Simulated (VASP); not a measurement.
Set up this calculation in VASP 6.6.1, as the native input.

| Item | Value |
| --- | --- |
| Task | single point |
| Functional | r2SCAN |
| Potentials or basis | VASP PAW PBE potentials, release 64 (Zr_sv, Tl_d) |
| Cutoff | 520 eV |
| k mesh | 4 × 4 × 4, shifted |
| Occupations | fermi-dirac, width 0.1 eV |
| Spin | no spin polarisation |
| Dipole correction | no |
| Further INCAR settings | ALGO = Normal; EDIFF = 1e-06; NBANDS = 34 |

Crystal: ZrTl3.

```
Zr Tl
1.0
     4.65897    0.07470    0.06245
     0.07470    4.61635   -0.06235
     0.06245   -0.06235    4.41997
Zr Tl
1 3
Direct
  0.99776 0.97090 0.99960
  0.00662 0.50596 0.49205
  0.49508 0.01351 0.50685
  0.51170 0.52791 0.96409
```

The cell was built by a generator and needn't be a form met in nature.

The input as run:

POSCAR

```
ZrTl3
1.0
    4.6589746200      0.0747047100      0.0624487900
    0.0747047100      4.6163537800     -0.0623517800
    0.0624487900     -0.0623517800      4.4199721100
Zr Tl
1 3
Direct
    0.9977600000      0.9708970000      0.9995980000
    0.0066230000      0.5059560000      0.4920480000
    0.4950820000      0.0135090000      0.5068500000
    0.5117010000      0.5279070000      0.9640920000
```

INCAR.step1

```
  ALGO = Normal
  EDIFF = 1E-4
  ENCUT = 520
  GGA = PE
  ISMEAR = -1
  LASPH = True
  LCHARG = False
  LREAL = False
  LWAVE = True
  NBANDS = 34
  NELM = 100
  PREC = Accurate
  SIGMA = 0.1
```

INCAR.step2

```
  ALGO = Normal
  EDIFF = 1E-6
  ENCUT = 520
  ISIF = 2
  ISMEAR = -1
  ISTART = 1
  LASPH = True
  LCHARG = True
  LELF = True
  LMIXTAU = True
  LREAL = False
  LVHAR = True
  LWAVE = False
  METAGGA = R2SCAN
  NBANDS = 34
  NELM = 100
  PREC = Accurate
  SIGMA = 0.1
```

KPOINTS

```
Automatic mesh
0
Gamma
  4 4 4
  0.5 0 0.5
```

Potentials or basis: VASP PAW PBE potentials, release 64 (Zr_sv, Tl_d).

Command:

```sh
$ cat potpaw_PBE.64/Zr_sv/POTCAR potpaw_PBE.64/Tl_d/POTCAR > POTCAR
$ cp INCAR.step1 INCAR
$ mpirun -np 1 vasp_std > vasp.out
$ cp INCAR.step2 INCAR
$ mpirun -np 1 vasp_std > vasp.out
```

Results of the run:

```
Pressure               : 3.1 GPa
Largest force          : 0.928 eV/Å
Band gap on the k mesh : none (metal or under the smearing width)
```

Caveat: the PAW data sets were made with another functional, which shifts forces and pressure a little.

Wall time 110 s on 1 thread of Intel(R) Xeon(R) 6975P-C (Granite Rapids), with other jobs on the host, peak memory 0.26 GiB.
